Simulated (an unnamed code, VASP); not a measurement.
# Al2As2H3 (AlAs wire along [110], 16 atoms a period, H-terminated) in two plane-wave programs, part 2 of 3

Aim: how closely do two programs agree when they are given the same cell, functional and k mesh? Of the first pair: The structure shown is the start of the unnamed-code relaxation below; VASP solves that cell, so the two are compared at the walk's first step.

VASP 6.6.1 and the unnamed code.

So far: Set-up; the unnamed code: relaxation, PBE.

## (3) VASP: single point, PBE, start cell, pair 1

Level of this step: PBE; plane waves and PAW (As, H, Al) (VASP).

The same cell, functional, mesh and smearing now go to VASP, with its own data sets.

Lines of VASP's logs that name or quote its potential files are left out.

Contents of INCAR:

```
SYSTEM = Al2As2H3
PREC = Accurate
ENCUT = 400
EDIFF = 1E-06
NELM = 120
ISMEAR = -1
SIGMA = 0.05
LREAL = .FALSE.
ALGO = Normal
GGA = PE
NBANDS = 60
LORBIT = 11
LWAVE = .FALSE.
LCHARG = .FALSE.
ISIF = 2
LASPH = .TRUE.
GGA_COMPAT = .FALSE.
EFERMI = MIDGAP
KPAR = 4
```

Contents of POSCAR:

```
Al2As2H3
1.0
   18.6290000000      0.0000000000      0.0000000000
    0.0000000000     17.4670000000      0.0000000000
    0.0000000000      0.0000000000      4.0517220000
As H Al
8 12 8
Direct
    0.3843412421      0.3840178050      0.0000000000
    0.6919261903      0.3840178050      0.0000000000
    0.2305487680      0.5000000000      0.5000000000
    0.5381337162      0.2680356100      0.5000000000
    0.5381337162      0.7319643900      0.5000000000
    0.5381337162      0.5000000000      0.5000000000
    0.3843412421      0.6159821950      0.0000000000
    0.6919261903      0.6159821950      0.0000000000
    0.4125800097      0.1946458465      0.0000000000
    0.7399638199      0.3115628900      0.0000000000
    0.1825111385      0.5000000000      0.1876463884
    0.8174798969      0.5000000000      0.3163839967
    0.2587875356      0.3106279842      0.5000000000
    0.2587875356      0.6893720158      0.5000000000
    0.5861713458      0.1955806950      0.5000000000
    0.5861713458      0.8044193050      0.5000000000
    0.8174798969      0.5000000000      0.6836160033
    0.1825111385      0.5000000000      0.8123536116
    0.4125800097      0.8053541535      0.0000000000
    0.7399638199      0.6884371100      0.0000000000
    0.4612374792      0.2680356100      0.0000000000
    0.4612374792      0.5000000000      0.0000000000
    0.7688224274      0.5000000000      0.0000000000
    0.3074450051      0.3840178050      0.5000000000
    0.3074450051      0.6159821950      0.5000000000
    0.6150299533      0.3840178050      0.5000000000
    0.6150299533      0.6159821950      0.5000000000
    0.4612374792      0.7319643900      0.0000000000
```

Contents of KPOINTS:

```
Automatic mesh
0
Gamma
1 1 20
0 0 0
```

PAW data sets: As, H and Al (PBE family, release 64).

On the command line:

```sh
mpirun -np 4 vasp_std
```

Numbers of over 12 decimals in the logs are rounded to 6 here.

Output:

```text
[banner, memory and clock lines left out]
running    4 mpi-ranks, on    1 nodes
 distrk:  each k-point on    1 cores,    4 groups
 distr:  one band on    1 cores,    1 groups

 POSCAR found type information on POSCAR AsH Al
 POSCAR found :  3 types and      28 ions
|                                                                             |
|               ----> ADVICE to this user running VASP <----                  |
|                                                                             |
|     You have a (more or less) 'large supercell' and for larger cells it     |
|     might be more efficient to use real-space projection operators.         |
|     Therefore, try LREAL= Auto in the INCAR file.                           |
|     Mind: For very accurate calculation, you might also keep the            |
|     reciprocal projection scheme (i.e. LREAL=.FALSE.).                      |
|                                                                             |

 LDA part: xc-table for (Slater+PW92), standard interpolation
 POSCAR, INCAR and KPOINTS ok, starting setup
 FFT: planning ... GRIDC
 FFT: planning ... GRID_SOFT
 FFT: planning ... GRID
 WAVECAR not read
 entering main loop
       N       E                     dE             d eps       ncg     rms          rms(c)
DAV:   1     0.337952963785E+03    0.33795E+03   -0.19712E+04  1320   0.720E+02
DAV:   2    -0.620995955712E+02   -0.40005E+03   -0.38515E+03  1832   0.150E+02
DAV:   3    -0.113442742402E+03   -0.51343E+02   -0.50908E+02  1616   0.565E+01
DAV:   4    -0.115533618397E+03   -0.20909E+01   -0.20869E+01  1752   0.131E+01
DAV:   5    -0.115593509616E+03   -0.59891E-01   -0.59874E-01  1744   0.220E+00    0.140E+01
DAV:   6    -0.111208210750E+03    0.43853E+01   -0.26046E+00  1624   0.592E+00    0.795E+00
DAV:   7    -0.109593863787E+03    0.16143E+01   -0.79729E+00  1648   0.871E+00    0.216E+00
DAV:   8    -0.109637886416E+03   -0.44023E-01   -0.15521E+00  1616   0.380E+00    0.158E+00
DAV:   9    -0.109598587815E+03    0.39299E-01   -0.81672E-02  1792   0.982E-01    0.725E-01
DAV:  10    -0.109584340652E+03    0.14247E-01   -0.43593E-02  1776   0.655E-01    0.303E-01
DAV:  11    -0.109582653352E+03    0.16873E-02   -0.81865E-03  1696   0.376E-01    0.207E-01
DAV:  12    -0.109582735286E+03   -0.81934E-04   -0.34130E-03  1688   0.188E-01    0.139E-01
DAV:  13    -0.109583804353E+03   -0.10691E-02   -0.38377E-03  1536   0.191E-01    0.925E-02
DAV:  14    -0.109585307519E+03   -0.15032E-02   -0.15737E-03  1576   0.129E-01    0.453E-02
[...]
DAV:  19    -0.109590031226E+03   -0.40506E-03   -0.57246E-05  1608   0.183E-02    0.664E-03
DAV:  20    -0.109590094610E+03   -0.63384E-04   -0.48026E-06  1616   0.558E-03    0.321E-03
DAV:  21    -0.109590227365E+03   -0.13276E-03   -0.13331E-05  1536   0.751E-03    0.290E-03
DAV:  22    -0.109590244704E+03   -0.17339E-04   -0.10024E-06  1400   0.297E-03    0.215E-03
DAV:  23    -0.109590265150E+03   -0.20446E-04   -0.13338E-06  1320   0.234E-03    0.109E-03
DAV:  24    -0.109590272505E+03   -0.73546E-05   -0.56439E-07  1308   0.173E-03    0.332E-04
DAV:  25    -0.109590274768E+03   -0.22628E-05   -0.29631E-07  1220   0.118E-03    0.601E-04
DAV:  26    -0.109590275050E+03   -0.28214E-06   -0.29404E-08  1272   0.578E-04
   1 F= -.10959028E+03 E0= -.10958587E+03  d E =-.881271E-02
```

From OUTCAR (step 3):

```text
ion  position               nearest neighbor table
   1  0.384  0.384  0.000-  24 2.48  24 2.48  21 2.48  22 2.48
   2  0.692  0.384  0.000-  10 1.55  26 2.48  26 2.48  23 2.48
   3  0.231  0.500  0.500-  11 1.55  18 1.55  24 2.48  25 2.48
   4  0.538  0.268  0.500-  15 1.55  21 2.48  21 2.48  26 2.48
   5  0.538  0.732  0.500-  16 1.55  28 2.48  28 2.48  27 2.48
   6  0.538  0.500  0.500-  22 2.48  22 2.48  27 2.48  26 2.48
   7  0.384  0.616  0.000-  25 2.48  25 2.48  28 2.48  22 2.48
   8  0.692  0.616  0.000-  20 1.55  27 2.48  27 2.48  23 2.48
   9  0.413  0.195  0.000-  21 1.57
  10  0.740  0.312  0.000-   2 1.55
  11  0.183  0.500  0.188-   3 1.55
  12  0.817  0.500  0.316-  23 1.57
  13  0.259  0.311  0.500-  24 1.57
  14  0.259  0.689  0.500-  25 1.57
  15  0.586  0.196  0.500-   4 1.55
  16  0.586  0.804  0.500-   5 1.55
  17  0.817  0.500  0.684-  23 1.57
  18  0.183  0.500  0.812-   3 1.55
  19  0.413  0.805  0.000-  28 1.57
  20  0.740  0.688  0.000-   8 1.55
  21  0.461  0.268  0.000-   9 1.57   4 2.48   4 2.48   1 2.48
  22  0.461  0.500  0.000-   6 2.48   6 2.48   7 2.48   1 2.48
  23  0.769  0.500  0.000-  12 1.57  17 1.57   2 2.48   8 2.48
  24  0.307  0.384  0.500-  13 1.57   1 2.48   1 2.48   3 2.48
  25  0.307  0.616  0.500-  14 1.57   7 2.48   7 2.48   3 2.48
  26  0.615  0.384  0.500-   2 2.48   2 2.48   6 2.48   4 2.48
  27  0.615  0.616  0.500-   8 2.48   8 2.48   5 2.48   6 2.48
  28  0.461  0.732  0.000-  19 1.57   5 2.48   5 2.48   7 2.48

  LATTYP: Found a simple orthorhombic cell.
 ALAT       =     4.0517220000
 B/A-ratio  =     4.3110065301
 C/A-ratio  =     4.5977981708

 Subroutine GETGRP returns: Found  4 space group operations
 (whereof  4 operations were pure point group operations)

The static configuration has the point symmetry C_2v.

 Found     11 irreducible k-points:

   k-points           NKPTS =     11   k-points in BZ     NKDIM =     11   number of bands    NBANDS=     60

   dimension x,y,z NGX =   126 NGY =  120 NGZ =   28
   dimension x,y,z NGXF=   252 NGYF=  240 NGZF=   56

   ENCUT  =  400.0 eV  29.40 Ry    5.42 a.u.  30.38 28.48  6.61*2*pi/ulx,y,z

   NELECT =      76.0000    total number of electrons

 k-points in reciprocal lattice and weights: Automatic mesh
   0.00000000  0.00000000  0.00000000       0.050
   0.00000000  0.00000000  0.05000000       0.100
   0.00000000  0.00000000  0.10000000       0.100
   0.00000000  0.00000000  0.15000000       0.100
   0.00000000  0.00000000  0.20000000       0.100
   0.00000000  0.00000000  0.25000000       0.100
   0.00000000  0.00000000  0.30000000       0.100
   0.00000000  0.00000000  0.35000000       0.100
   0.00000000  0.00000000  0.40000000       0.100
   0.00000000  0.00000000  0.45000000       0.100
   0.00000000  0.00000000  0.50000000       0.050

 average (electrostatic) potential at core
       1 -56.0884       2 -56.4145       3 -57.3235       4 -56.4306       5 -56.4306
       6 -56.3843       7 -56.0884       8 -56.4145       9 -36.9644      10 -39.9030
      11 -40.6856      12 -36.4640      13 -37.1018      14 -37.1018      15 -39.9241
      16 -39.9241      17 -36.4640      18 -40.6856      19 -36.9644      20 -39.9030
      21 -82.1611      22 -82.7926      23 -80.7986      24 -82.2952      25 -82.2952
      26 -82.8167      27 -82.8167      28 -82.1611

 E-fermi :  -1.0867

 k-point     1 :       0.0000    0.0000    0.0000
  band No.  band energies     occupation
    ...
     34      -3.4379      2.00000
     35      -3.3155      2.00000
     36      -3.1606      2.00000
     37      -3.1413      2.00000
     38      -1.1497      1.55824
     39      -1.0300      0.48733
     40      -0.5072      0.00002
     41      -0.1897      0.00000
     42      -0.0960      0.00000
     43      -0.0338      0.00000
    ...

 k-point     2 :       0.0000    0.0000    0.0500
  band No.  band energies     occupation
    ...
     34      -3.4356      2.00000
     35      -3.3271      2.00000
     36      -3.2580      2.00000
     37      -3.2306      2.00000
     38      -1.2393      1.90979
     39      -0.9190      0.06759
     40      -0.3736      0.00000
     41      -0.1067      0.00000
     42       0.0227      0.00000
     43       0.0379      0.00000
    ...

 k-point     3 :       0.0000    0.0000    0.1000
  band No.  band energies     occupation
    ...
     34      -3.4958      2.00000
     35      -3.4863      2.00000
     36      -3.3778      2.00000
     37      -3.3197      2.00000
     38      -1.4695      1.99905
     39      -0.6399      0.00026
     40      -0.1073      0.00000
     41       0.0608      0.00000
     42       0.2393      0.00000
     43       0.2939      0.00000
    ...

  Total        0.3955876      0.2844163      6.9496720      0.0000000      0.0000000      0.0000000
  in kB        0.4807350      0.3456349      8.4455393      0.0000000      0.0000000      0.0000000
  external PRESSURE =       3.0906364 kB  Pullay stress =       0.0000000 kB

  energy-cutoff  :      400.00
  volume of cell :     1318.40
      direct lattice vectors                 reciprocal lattice vectors
    18.629000000  0.000000000  0.000000000     0.053679747  0.000000000  0.000000000
     0.000000000 17.467000000  0.000000000     0.000000000  0.057250816  0.000000000
     0.000000000  0.000000000  4.051722000     0.000000000  0.000000000  0.246808641

 POSITION                                       TOTAL-FORCE (eV/Angst)
 -----------------------------------------------------------------------------------
      7.15989      6.70764      0.00000         0.248811      0.553611      0.000000
     12.88989      6.70764      0.00000        -0.264581      0.044044      0.000000
      4.29489      8.73350      2.02586         0.354063     -0.000000      0.000000
     10.02489      4.68178      2.02586         0.093922      0.244893      0.000000
     10.02489     12.78522      2.02586         0.093922     -0.244893      0.000000
     10.02489      8.73350      2.02586         0.257381     -0.000000      0.000000
      7.15989     10.75936      0.00000         0.248811     -0.553611      0.000000
     12.88989     10.75936      0.00000        -0.264581     -0.044044     -0.000000
      7.68595      3.39988      0.00000        -0.177380     -0.261106      0.000000
     13.78479      5.44207      0.00000        -0.268196      0.396719     -0.000000
      3.40000      8.73350      0.76029        -0.087014     -0.000000      0.582219
     15.22883      8.73350      1.28190        -0.066647     -0.000000     -0.133161
      4.82095      5.42574      2.02586        -0.226681     -0.224084      0.000000
      4.82095     12.04126      2.02586        -0.226681      0.224084      0.000000
     10.91979      3.41621      2.02586        -0.248431      0.393071      0.000000
     10.91979     14.05079      2.02586        -0.248431     -0.393071      0.000000
     15.22883      8.73350      2.76982        -0.066647     -0.000000      0.133161
      3.40000      8.73350      3.29143        -0.087014     -0.000000     -0.582219
      7.68595     14.06712      0.00000        -0.177380      0.261106      0.000000
     13.78479     12.02493      0.00000        -0.268196     -0.396719      0.000000
      8.59239      4.68178      0.00000        -0.153459     -0.411148      0.000000
      8.59239      8.73350      0.00000        -0.346052     -0.000000      0.000000
     14.32239      8.73350      0.00000         1.130960     -0.000000      0.000000
      5.72739      6.70764      2.02586         0.182831     -0.633118      0.000000
      5.72739     10.75936      2.02586         0.182831      0.633118     -0.000000
     11.45739      6.70764      2.02586         0.268648     -0.480345      0.000000
     11.45739     10.75936      2.02586         0.268648      0.480345      0.000000
      8.59239     12.78522      0.00000        -0.153459      0.411148      0.000000
 -----------------------------------------------------------------------------------
    total drift:                               -0.000043      0.000000      0.000002

  FREE ENERGIE OF THE ION-ELECTRON SYSTEM (eV)
  ---------------------------------------------------
  free  energy   TOTEN  =      -109.5902750498 eV

  energy  without entropy=     -109.5814623400  energy(sigma->0) =     -109.58586869

 total charge
# of ion       s       p       d       tot
------------------------------------------
    1        1.190   1.664   0.022   2.876
    2        1.185   1.665   0.036   2.886
    3        1.189   1.664   0.050   2.903
    4        1.184   1.670   0.036   2.890
    5        1.184   1.670   0.036   2.890
    6        1.193   1.659   0.023   2.874
    7        1.190   1.664   0.022   2.876
    8        1.185   1.665   0.036   2.886
    9        0.557   0.007   0.000   0.564
   10        0.514   0.015   0.000   0.529
   11        0.521   0.018   0.000   0.539
   12        0.560   0.011   0.000   0.570
   13        0.557   0.007   0.000   0.564
   14        0.557   0.007   0.000   0.564
   15        0.515   0.015   0.000   0.530
   16        0.515   0.015   0.000   0.530
   17        0.560   0.011   0.000   0.570
   18        0.521   0.018   0.000   0.539
   19        0.557   0.007   0.000   0.564
   20        0.514   0.015   0.000   0.529
   21        0.410   0.391   0.000   0.801
   22        0.404   0.358   0.000   0.762
   23        0.435   0.434   0.000   0.869
   24        0.410   0.391   0.000   0.801
   25        0.410   0.391   0.000   0.801
   26        0.404   0.364   0.000   0.767
   27        0.404   0.364   0.000   0.767
   28        0.410   0.391   0.000   0.801
--------------------------------------------------
tot         19.231  16.552   0.260  36.044

[... 3 further parts left out ...]
```

## (4) Differences

Known differences besides the potentials themselves: the data sets hold 156 valence electrons in the unnamed code (on its PAW soft_1 files) and 76 in VASP; the cutoff is 420 eV in the unnamed code and 400 eV in VASP. Total energies have different zeros and are not compared.

Forces on 10 of the 28 atoms, those with the largest forces and the largest differences (eV/Å; atoms numbered as in POSCAR):

```csv
atom,"unnamed code x, y, z","VASP x, y, z"
As1,"0.248, 0.555, 0.000","0.249, 0.554, 0.000"
As3,"0.274, 0.000, 0.000","0.354, 0.000, 0.000"
As7,"0.248, -0.555, 0.000","0.249, -0.554, 0.000"
H11,"-0.043, 0.000, 0.638","-0.087, 0.000, 0.582"
H15,"-0.293, 0.455, 0.000","-0.248, 0.393, 0.000"
H16,"-0.293, -0.455, 0.000","-0.248, -0.393, 0.000"
H18,"-0.043, 0.000, -0.638","-0.087, 0.000, -0.582"
Al23,"1.134, 0.000, 0.000","1.131, 0.000, 0.000"
Al24,"0.190, -0.635, 0.000","0.183, -0.633, 0.000"
Al25,"0.190, 0.635, 0.000","0.183, 0.633, 0.000"
```

The forces differ by 26 meV/Å r.m.s., which is 9.5 % of the r.m.s. force of 0.278 eV/Å (both taken over all components).

## (5) the unnamed code: relaxation, PBE

This run makes the geometry at which the two programs are then compared. The cell compared in this pair holds 1358.74 Å³, against 1318.40 Å³ for the pair before.

The structure compared here is the end of the unnamed-code relaxation.

This is the run of step 2 again, met here at its other cell.

(Part 2 of 3 ends here.)

[Lines on the potential files, build, host, timing and source positions are cut from VASP's logs without a mark.]

[Logs are printed without paths, hosts, clocks, repeated set-up lines and the standing remarks that a program may print on its own settings, such as how far it seeks lower states.]

[Hosts, paths, dates, database ids (printed as entryN), source tags and the programs' standing remarks are cut or masked in the printed files.]

[VASP runs that did not converge can be left out without a line of their own.]
